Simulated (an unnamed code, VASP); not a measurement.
## CuAgW (CuAgW in the AlB2 type) in two plane-wave programs

One calculation is typed for both programs; each brings its own data sets. How far apart do they land? The cell is generated by rule, not measured, and may not be a known phase. The cell is taken from a series of runs on this material, whose earlier steps may have relaxed, scaled, displaced or heated it; both programs get it as it stands.

Calculated with the unnamed code; plane waves, with VASP 6.6.1 beside it; LDA.

The structure was built from a prototype and need not be the compound's stable phase.

## (1) The starting structure

It takes space group P-6m2 (No. 187, hexagonal). The conventional cell has a = 4.342 Å, b = 4.342 Å, c = 2.581 Å, α = 90.00°, β = 90.00°, γ = 120.00°. Nearest to W lie 2 W at 2.58 Å and 6 Cu at 2.82 Å and 6 Ag at 2.82 Å. Nearest to Cu lie 3 Ag at 2.51 Å and 2 Cu at 2.58 Å and 6 W at 2.82 Å. Nearest to Ag lie 3 Cu at 2.51 Å and 2 Ag at 2.58 Å and 6 W at 2.82 Å. Farther neighbours are not listed.

## (2) VASP: relaxation of cell and atoms, LDA, pair 1

The relaxed volume is the usual yardstick between codes: in a stiff, nearly cubic crystal its relative difference is about their pressure difference at one cell divided by the bulk modulus.

Lines of VASP's logs that name or quote its potential files are left out.

Input file INCAR:

```
SYSTEM = CuAgW
PREC = Accurate
ENCUT = 600
EDIFF = 1E-07
NELM = 120
ISMEAR = 1
SIGMA = 0.2
LREAL = .FALSE.
ALGO = Normal
GGA = PW92
NBANDS = 20
LASPH = .TRUE.
LORBIT = 11
LWAVE = .FALSE.
LCHARG = .FALSE.
ISIF = 3
IBRION = 2
NSW = 80
EDIFFG = -0.005
GGA_COMPAT = .FALSE.
NELMIN = 4
KPAR = 2
```

Input file POSCAR:

```
CuAgW
1.0
    4.3420230000      0.0000000000      0.0000000000
   -2.1710110000      3.7603020000      0.0000000000
    0.0000000000      0.0000000000      2.5805970000
W Cu Ag
1 1 1
Direct
    0.0000000000      0.0000000000      0.0000000000
    0.3333333333      0.6666666667      0.5000000000
    0.6666666667      0.3333333333      0.5000000000
```

Input file KPOINTS:

```
Automatic mesh
0
Gamma
9 9 12
0 0 0
```

Potentials, in the order of the species: W, Cu and Ag (LDA family, release 64).

On the command line:

```bash
mpirun -np 2 vasp_std
```

Numbers of over 12 decimals in the logs are rounded to 6 here.

The log of the run:

```text
[banner, memory and clock lines left out]
running    2 mpi-ranks, on    1 nodes
 distrk:  each k-point on    1 cores,    2 groups
 distr:  one band on    1 cores,    1 groups

 POSCAR found type information on POSCAR W CuAg
 POSCAR found :  3 types and       3 ions
|                                                                             |
|               ----> ADVICE to this user running VASP <----                  |
|                                                                             |
|     You enforced a specific xc type in the INCAR file but a different       |
|     [... a line on the potential file left out ...]
|     I HOPE YOU KNOW WHAT YOU ARE DOING!                                     |
|                                                                             |

 LDA part: xc-table for (Slater(with rela. corr.)+PW92), standard interpolation
 POSCAR, INCAR and KPOINTS ok, starting setup
 FFT: planning ... GRIDC
 FFT: planning ... GRID_SOFT
 FFT: planning ... GRID
 WAVECAR not read
 entering main loop
       N       E                     dE             d eps       ncg     rms          rms(c)
DAV:   1     0.194769562897E+03    0.19477E+03   -0.14764E+04  3416   0.205E+03
DAV:   2    -0.105947296489E+02   -0.20536E+03   -0.19564E+03  3460   0.380E+02
DAV:   3    -0.234571396069E+02   -0.12862E+02   -0.12082E+02  4220   0.100E+02
DAV:   4    -0.237988229491E+02   -0.34168E+00   -0.33928E+00  4068   0.148E+01
DAV:   5    -0.238054724972E+02   -0.66495E-02   -0.66467E-02  4160   0.212E+00    0.231E+01
DAV:   6    -0.242018104226E+02   -0.39634E+00   -0.58764E+01  4064   0.196E+02    0.151E+01
DAV:   7    -0.209583693982E+02    0.32434E+01   -0.10189E+01  4476   0.132E+02    0.656E+00
DAV:   8    -0.209803971847E+02   -0.22028E-01   -0.11813E+00  5272   0.160E+01    0.311E+00
DAV:   9    -0.209616991959E+02    0.18698E-01   -0.13406E+00  4188   0.326E+01    0.177E+00
DAV:  10    -0.209114561860E+02    0.50243E-01   -0.45414E-01  3912   0.240E+01    0.796E-01
DAV:  11    -0.209060990202E+02    0.53572E-02   -0.51661E-02  3924   0.690E+00    0.159E-01
DAV:  12    -0.209058797089E+02    0.21931E-03   -0.37873E-03  5248   0.148E+00    0.501E-02
DAV:  13    -0.209058928710E+02   -0.13162E-04   -0.14369E-04  4944   0.204E-01    0.287E-02
DAV:  14    -0.209058901859E+02    0.26851E-05   -0.64028E-05  3964   0.252E-01    0.143E-02
DAV:  15    -0.209058884776E+02    0.17083E-05   -0.76531E-06  4460   0.866E-02    0.426E-03
DAV:  16    -0.209058884057E+02    0.71922E-07   -0.61255E-07  3816   0.176E-02
   1 F= -.20905888E+02 E0= -.20906234E+02  d E =-.209059E+02
[...]
2 F= -.20904716E+02 E0= -.20905300E+02  d E =0.117234E-02
[...]
3 F= -.20906613E+02 E0= -.20907053E+02  d E =-.725067E-03
[...]
4 F= -.20906613E+02 E0= -.20907050E+02  d E =-.724534E-03
[...]
5 F= -.20906668E+02 E0= -.20907123E+02  d E =-.553823E-04
 trial-energy change:   -0.000055  1 .order   -0.000057   -0.000200    0.000086
 step:   0.6052(harm=  0.6111)  dis= 0.00000  next Energy=   -20.906682 (dE=-0.687E-04)
 bond charge predicted
       N       E                     dE             d eps       ncg     rms          rms(c)
DAV:   1    -0.209067967784E+02   -0.12847E-03   -0.29462E-03  4044   0.700E-01    0.790E-02
DAV:   2    -0.209067496820E+02    0.47096E-04   -0.92222E-04  3988   0.766E-01    0.555E-02
DAV:   3    -0.209066962550E+02    0.53427E-04   -0.43728E-04  4084   0.643E-01    0.321E-02
DAV:   4    -0.209066843738E+02    0.11881E-04   -0.38885E-05  4464   0.179E-01    0.108E-02
DAV:   5    -0.209066823523E+02    0.20215E-05   -0.41110E-06  4804   0.306E-02    0.664E-03
DAV:   6    -0.209066820684E+02    0.28396E-06   -0.87546E-07  4784   0.205E-02    0.183E-03
DAV:   7    -0.209066820701E+02   -0.17758E-08   -0.64778E-08  1852   0.240E-03
   6 F= -.20906682E+02 E0= -.20907132E+02  d E =-.691305E-04
 curvature:  -0.32 expect dE=-0.761E-06 dE for cont linesearch -0.340E-09
 trial: gam= 0.02964 g(F)=  0.554E-44 g(S)=  0.239E-05 ort =-0.505E-06 (trialstep = 0.821E+00)
 search vector abs. value=  0.257E-05
 reached required accuracy - stopping structural energy minimisation
```

OUTCAR, selected parts (step 2):

```text
ion  position               nearest neighbor table
   1  0.000  0.000  0.000-   2 2.82   3 2.82   2 2.82   3 2.82   2 2.82   2 2.82   3 2.82   3 2.82
                             3 2.82   3 2.82   2 2.82   2 2.82
   2  0.333  0.667  0.500-   3 2.51   3 2.51   3 2.51   1 2.82   1 2.82   1 2.82   1 2.82   1 2.82
                             1 2.82
   3  0.667  0.333  0.500-   2 2.51   2 2.51   2 2.51   1 2.82   1 2.82   1 2.82   1 2.82   1 2.82
                             1 2.82

  LATTYP: Found a hexagonal cell.
 ALAT       =     4.3420230000
 C/A-ratio  =     0.5943305690

 Subroutine GETGRP returns: Found 12 space group operations
 (whereof 12 operations were pure point group operations)

The static configuration has the point symmetry D_3h.

 Found     84 irreducible k-points:

   k-points           NKPTS =     84   k-points in BZ     NKDIM =     84   number of bands    NBANDS=     20

   dimension x,y,z NGX =    36 NGY =   36 NGZ =   24
   dimension x,y,z NGXF=    72 NGYF=   72 NGZF=   48

   ENCUT  =  600.0 eV  44.10 Ry    6.64 a.u.   8.67  8.67  5.15*2*pi/ulx,y,z

   NELECT =      28.0000    total number of electrons

 k-points in reciprocal lattice and weights: Automatic mesh
   0.00000000  0.00000000  0.00000000       0.001
   0.11111111 -0.00000000  0.00000000       0.006
   0.22222222  0.00000000  0.00000000       0.006
   0.33333333  0.00000000  0.00000000       0.006
   0.44444444  0.00000000  0.00000000       0.006
   0.11111111  0.11111111  0.00000000       0.006
   0.22222222  0.11111111  0.00000000       0.012
   0.33333333  0.11111111  0.00000000       0.012
   0.44444444  0.11111111  0.00000000       0.006
[...]
0.33333333  0.22222222  0.50000000       0.012
   0.33333333  0.33333333  0.50000000       0.002

 average (electrostatic) potential at core
       1 -37.1292       2 -63.5690       3 -71.6262

 E-fermi :   9.1259

 k-point     1 :       0.0000    0.0000    0.0000
  band No.  band energies     occupation
    ...
     10       5.7902      2.00000
     11       6.1161      2.00000
     12       6.1161      2.00000
     13       6.3396      2.00000
     14       6.3396      2.00000
     15      12.1579     -0.00000
     16      12.1579     -0.00000
     17      13.4252      0.00000
     18      14.2788      0.00000
     19      14.2788      0.00000
    ...

 k-point     2 :       0.1111   -0.0000    0.0000
  band No.  band energies     occupation
    ...
     10       5.8424      2.00000
     11       6.1228      2.00000
     12       6.1251      2.00000
     13       6.3201      2.00000
     14       6.3847      2.00000
     15      12.1038     -0.00000
     16      12.1672     -0.00000
     17      13.0660     -0.00000
     18      13.5521      0.00000
     19      13.8345      0.00000
    ...

 k-point     3 :       0.2222    0.0000    0.0000
  band No.  band energies     occupation
    ...
     10       5.9119      2.00000
     11       6.1298      2.00000
     12       6.1475      2.00000
     13       6.2881      2.00000
     14       6.6213      2.00000
     15      11.3173     -0.00000
     16      11.9848     -0.00000
     17      12.1801     -0.00000
     18      12.1910     -0.00000
     19      14.6879      0.00000
    ...

  Total       -0.0042022     -0.0042022     -0.0106567     -0.0000000      0.0000000     -0.0000000
  in kB       -0.1602621     -0.1602621     -0.4064172     -0.0000000      0.0000000     -0.0000000
  external PRESSURE =      -0.2423138 kB  Pullay stress =       0.0000000 kB

  energy-cutoff  :      600.00
  volume of cell :       42.01
      direct lattice vectors                 reciprocal lattice vectors
     4.343027888  0.000000000 -0.000000000     0.230254105  0.132937247  0.000000000
    -2.171513444  3.761172258 -0.000000000    -0.000000000  0.265874555 -0.000000000
    -0.000000000  0.000000000  2.571841964     0.000000000  0.000000000  0.388826380

 POSITION                                       TOTAL-FORCE (eV/Angst)
 -----------------------------------------------------------------------------------
      0.00000      0.00000      0.00000         0.000000     -0.000000     -0.000000
      0.00000      2.50745      1.28592         0.000000      0.000000     -0.000000
      2.17151      1.25372      1.28592        -0.000000      0.000000      0.000000
 -----------------------------------------------------------------------------------
    total drift:                               -0.000005     -0.000001     -0.000000

  FREE ENERGIE OF THE ION-ELECTRON SYSTEM (eV)
  ---------------------------------------------------
  free  energy   TOTEN  =       -20.9066820701 eV

  energy  without entropy=      -20.9080315653  energy(sigma->0) =      -20.90713190

 reached required accuracy - stopping structural energy minimisation

 total charge
# of ion       s       p       d       tot
------------------------------------------
    1        0.616   0.520   4.160   5.295
    2        0.467   0.471   9.139  10.076
    3        0.551   0.611   9.059  10.222
--------------------------------------------------
tot          1.634   1.601  22.358  25.593

[... 3 further parts left out ...]
```

CONTCAR:

```
CuAgW
   1.00000000000000
     4.3430278877944906    0.0000000001329470   -0.0000000000000000
    -2.1715134436663930    3.7611722581380165   -0.0000000000000000
    -0.0000000000000000    0.0000000000000000    2.5718419641821395
  W               Cu              Ag
     1     1     1
Direct
     0.0000000000000000    0.0000000000000000    0.0000000000000000
     0.3333333332999970    0.6666666667000030    0.5000000000000000
     0.6666666667000030    0.3333333332999970    0.5000000000000000
```

The data set W keeps the semicore shell frozen, which is cheaper and a little less accurate.

## (3) the unnamed code: relaxation of cell and atoms, LDA, pair 1

The unnamed code runs on its PAW soft_1 files.

The same cell, functional (in two slightly different forms), mesh and smearing now go to the unnamed code, which takes its cutoff from its data sets.

Input file input.yaml:

```yaml
crystal:
  lattice:
    - [4.3420229303, 0.0, 0.0]
    - [-2.1710114652, 3.7603021614, 0.0]
    - [0.0, 0.0, 2.5805971287]
  atoms:
    - { symbol: W, position: [0.0, 0.0, 0.0] }
    - { symbol: Cu, position: [0.3333333333, 0.6666666667, 0.5] }
    - { symbol: Ag, position: [0.6666666667, 0.3333333333, 0.5] }
kpoints:
  mp_grid: { grid: [9, 9, 12] }
hamiltonian:
  xc: lda
  pseudopotentials: { kind: paw, paw: { folder: soft_1 }, xc_functional: pbe }
scf:
  occupations: { method: methfessel_paxton, width: 0.2 }
output:
  forces: true
  stress: true
  eigenvalues: true
relax:
  adjacent_minimum: "off"
  f_tol: 0.001
  max_steps: 60
  cell: { stress_tol: 0.01 }
```

On the command line:

```bash
dft run input.yaml --threads 4 --pin off --max-ram 12288MiB --backend cpu --events-out ev --progress --plain --runs-dir out
```

The log of the run:

```text
Engine: dft, aarch64-unknown-linux-gnu
Pseudopotentials: kind: paw
Pseudopotential: W, paw, valence charge 14, recommended cutoff 420 eV (normal), soft_1/W.paw
Pseudopotential: Cu, paw, valence charge 19, recommended cutoff 420 eV (normal), soft_1/Cu.paw
Pseudopotential: Ag, paw, valence charge 19, recommended cutoff 420 eV (normal), soft_1/Ag.paw
Functional definition: SPW92
  exchange = slater_x
  correlation = pw_c
Crystal: 3 atoms, lattice volume = 42.134 Å³
Basis set: ecut = 420 eV, 831 PW (Γ)
Bands: 32, of which v1, the nominal top of the filled ones, is band 26 counted from 1 (25 counted from 0)
Symmetry: 12 space group operations
Space group: P-6m2 (ITA 187), of the structure as read, at distance tolerance 3.5e-5 Å
k-points: 84 of 972 (time reversal used)
Non-local potential: W, projectors of the file, l = 0: 3, l = 1: 2, l = 2: 2, l = 3: 1
Non-local potential: Cu, projectors of the file, l = 0: 3, l = 1: 2, l = 2: 3, l = 3: 1
Non-local potential: Ag, projectors of the file, l = 0: 3, l = 1: 2, l = 2: 2, l = 3: 1
PAW form: soft (Blöchl's): semilocal exchange-correlation on the pseudo side does not see the compensation charge
PAW frozen core: W, regenerated for the run's functional, and the local potential with it (the file was generated under x = pbe(κ = 0.804, μ = 0.219515), c = pbe(β = 0.066725))
PAW frozen core: Cu, regenerated for the run's functional, and the local potential with it (the file was generated under x = pbe(κ = 0.804, μ = 0.219515), c = pbe(β = 0.066725))
PAW frozen core: Ag, regenerated for the run's functional, and the local potential with it (the file was generated under x = pbe(κ = 0.804, μ = 0.219515), c = pbe(β = 0.066725))
PAW one-centre angular grid: W, 590 points (default); XC on 64 Gauss nodes
PAW one-centre angular grid: Cu, 590 points (default); XC on 64 Gauss nodes
PAW one-centre angular grid: Ag, 590 points (default); XC on 64 Gauss nodes
Initial density: superposition of atomic densities (chi_scale 0.1, normalization cell, long waves kept (reshape's long-wave potential 0.00 eV rms))
Initial wavefunctions: pseudopotential atomic-orbital guess
Functional: x = slater, c = lda
SCF iter   1: F=—  HF=-24144.555938 eV  |F-HF|=—  |Δ(HF+E_count)|=         —  Δρ=1.64e-1  dr2=8.11e0  ethr=3.10e-3  ⟨swp⟩=4.2  Hψ=8710  notcnv=0
preconditioner: auto → none  [metal: Δε(μ)=0.030 eV  Ē_g=8.181 eV  σ=0.200 eV  W_gap=0.13  n_scr=8 (ndim 8)  ℏωp=30.3 eV  f_vac=0.000  D(μ)=2.42/eV (n_scr^D=26)  sad-step TF]
SCF iter   2: F=—  HF=-24143.355525 eV  |F-HF|=—  |Δ(HF+E_count)|=    1.20e0  S|Δr|=    0.00e0  Δρ=6.55e-2  dr2=1.73e0  ethr=3.10e-3  ⟨swp⟩=2.1  Hψ=4922  notcnv=0  defer=32
SCF iter   3: F=—  HF=-24142.903272 eV  |F-HF|=—  |Δ(HF+E_count)|=   4.52e-1  S|Δr|=    0.00e0  Δρ=2.89e-2  dr2=2.06e-1  ethr=3.10e-3  ⟨swp⟩=2.0  Hψ=4402  notcnv=0  defer=32
SCF iter   4: F=—  HF=-24142.859165 eV  |F-HF|=—  |Δ(HF+E_count)|=   4.41e-2  S|Δr|=    0.00e0  Δρ=3.19e-3  dr2=4.26e-3  ethr=3.97e-4  ⟨swp⟩=2.0  Hψ=3803  notcnv=0  defer=29
SCF iter   5: F=—  HF=-24142.859400 eV  |F-HF|=—  |Δ(HF+E_count)|=   2.35e-4  S|Δr|=    0.00e0  Δρ=9.76e-4  dr2=1.58e-4  ethr=8.19e-6  ⟨swp⟩=2.0  Hψ=3791  notcnv=0  defer=29
SCF iter   6: F=—  HF=-24142.859750 eV  |F-HF|=—  |Δ(HF+E_count)|=   3.50e-4  S|Δr|=    0.00e0  Δρ=4.57e-4  dr2=7.33e-5  ethr=3.03e-7  ⟨swp⟩=2.0  Hψ=4843  notcnv=0  defer=29
SCF iter   7: F=—  HF=-24142.859726 eV  |F-HF|=—  |Δ(HF+E_count)|=   2.40e-5  S|Δr|=    0.00e0  Δρ=5.51e-5  dr2=1.05e-6  ethr=1.41e-7  ⟨swp⟩=2.0  Hψ=4672  notcnv=0  defer=29
SCF iter   8: F=-24142.859726 eV  HF=-24142.859726 eV  |F-HF|=2.35e-8  |Δ(HF+E_count)|=   7.63e-8  S|Δr|=    0.00e0  Δρ=8.23e-6  dr2=3.13e-8  ethr=1.92e-10  ⟨swp⟩=6.6  Hψ=10692  notcnv=0
SCF 1 converged in 8 iterations: F = -24142.859726 eV  dr2 = 3.13e-8
  greatest PAW one-centre occupation: 1.001 electrons in one spin orbital (limit 2), on the Ag atom at site 2 (counted from 0), in its partial waves of l = 0
relax step   1: F+E_penalty+E_count = -24142.85972611 eV  Δ(F+E_penalty+E_count) = +0.000e0 eV  max|allowed force component| = 2.467e-17 eV/Å  Δτ_max = 0.0000 Å  P = -0.034 GPa  Ω = 42.134 Å³  (8 SCF iters, dr2 threshold 1.00e-7 eV, accepted)
[...]
relax step   2: F+E_penalty+E_count = -24142.85973682 eV  Δ(F+E_penalty+E_count) = -1.071e-5 eV  max|allowed force component| = 2.467e-17 eV/Å  Δτ_max = 0.0000 Å  P = +0.010 GPa  Ω = 42.123 Å³  energy of the carried Pulay correction = +5.401e-6 eV  (4 SCF iters, dr2 threshold 1.51e-8 eV, accepted)
[...]
relax step   3: F+E_penalty+E_count = -24142.85973546 eV  Δ(F+E_penalty+E_count) = +1.363e-6 eV  max|allowed force component| = 3.431e-17 eV/Å  Δτ_max = 0.0000 Å  P = -0.005 GPa  Ω = 42.126 Å³  energy of the carried Pulay correction = +3.988e-6 eV  (4 SCF iters, dr2 threshold 2.92e-10 eV, accepted)
[...]
relax step   4: F+E_penalty+E_count = -24142.85972795 eV  Δ(F+E_penalty+E_count) = +7.512e-6 eV  max|allowed force component| = 3.277e-17 eV/Å  Δτ_max = 0.0000 Å  P = -0.005 GPa  Ω = 42.126 Å³  stress off target by 7.39e-3 GPa  SCF on the basis re-selected at this cell (its energy is not comparable with the rows above)  (5 SCF iters)
basis re-selected at this cell: Δ(F+E_penalty+E_count) = +7.512e-6 eV, ΔP = +0.000 GPa vs the last step (what re-selecting the basis moved, of the pressure what is left beyond the Pulay correction that the steps carried, after the strain that the cell walked since its last selection, with what the two solves' SCF thresholds leave and, on support functions, any second-order correction that the steps lacked; it is no m [...]
SCF converged after 5 iterations
Stability not checked: this state was not tested for a lower state beside it, because cold or Methfessel-Paxton smearing, or corrected tetrahedra, fill the levels in a way that the test cannot read (fill_not_monotonic; see scf.lower_state_search)
Free energy (F): -24142.859728 eV
Harris-Foulkes:  -24142.859728 eV  (|F-HF|=3.64e-12)
Internal energy: -24142.860093 eV  (E = F + TS)
E sigma→0 (E₀):  -24142.859819 eV
Entropy (-TS):   0.000365 eV (0.122 meV/atom)
Fermi energy:    20.392855 eV
--- Per-component energies (eV) ---
  E_band       = -617.303658
  E_kinetic    = 1154.219422
  E_local      = -7266.077428  (includes V_loc(G=0)·N_el)
  E_nonlocal   = 907.871522
  E_hartree    = 3256.782829
  E_xc         = -495.060782
  E_vxc        = -524.854411  (∫ρ·V_xc dr)
  E_paw        = -13888.101622  (= ΣΔE_a)
  E_vpaw       = -1402.029716  (= ΣTr[D̂ρ^β])
  E_aug_tail   = 0.001342  (compensation charges beyond the density's cutoff)
  E_ewald      = -7813.953094
  E_core_change = 1.457718  (= ΣΔE_core)
  E_smearing   = 0.000365  (= −TS)
  E_closure    = -0.000000  (closes the sum)
  Σ components = -24142.859728   (vs F -24142.859728, Δ=0.00e0)
--- Forces (eV/Å), atoms counted from 1 ---
  atom   1  W      0.00000000    -0.00000000     0.00000000
  atom   2  Cu    -0.00000000     0.00000000     0.00000000
  atom   3  Ag     0.00000000    -0.00000000    -0.00000000
  max |Σ_I F_I| component: 1.50e-17 eV/Å
--- Stress (GPa, compression-positive) ---
       -0.003086       0.000000       0.000000
        0.000000      -0.003086      -0.000000
        0.000000      -0.000000      -0.007389
  P = ⅓ Tr σ = -0.0045 GPa (-0.045 kbar)
--- Band table (eV; the first three rows and the last of 84) ---
  k-point 0: bands = [... 22 lower, 17.3972, 17.3972, 17.6118, 17.6118, 23.3829, 23.3829, 24.6122, 25.5119, ... 2 higher]
  k-point 1: bands = [... 22 lower, 17.2452, 17.3855, 18.0053, 18.0053, 22.6929, 22.6929, 24.6797, 26.2187, ... 2 higher]
  k-point 2: bands = [... 22 lower, 17.0502, 18.3435, 18.7461, 18.7461, 21.5938, 21.5938, 24.8858, 27.4220, ... 2 higher]
  k-point 83: bands = [... 22 lower, 18.4942, 18.5186, 19.0146, 19.2458, 21.7559, 22.4554, 23.9893, 24.2679, ... 2 higher]
--- Relaxed structure (3 steps of the walk, 3 accepted, 1 SCFs on fresh bases) ---
  F+E_penalty+E_count = -24142.85972795 eV   max|allowed force component| = 3.277e-17 eV/Å   (the final SCF, on the basis selected at the relaxed cell)
  cell:  # Å, volume = 42.1262 Å³
    - [4.341179, 2.8861882336089928e-11, 0]
    - [-2.170589, 3.759571, 0]
    - [0, 0, 2.581110]
  atoms:
    - { symbol: W, position: [0, 0, 0] }
    - { symbol: Cu, position: [0.333333, 0.666667, 0.500000] }
    - { symbol: Ag, position: [0.666667, 0.333333, 0.500000] }
```

Run time: 13 s. Hardware: 4 threads of Arm Neoverse V1, shared host; peak memory 0.47 GiB.

The column dr2 measures how far the density is from self-consistency, as an energy; F and HF (Harris–Foulkes) agree once it is small.

(Part 1 of 2 ends here.)

[Lines on the potential files, build, host, timing and source positions are cut from VASP's logs without a mark.]

[Logs are printed without paths, hosts, clocks, repeated set-up lines and the standing remarks that a program may print on its own settings, such as how far it seeks lower states.]

[Hosts, paths, dates, database ids (printed as entryN), source tags and the programs' standing remarks are cut or masked in the printed files.]

[VASP runs that did not converge can be left out without a line of their own.]
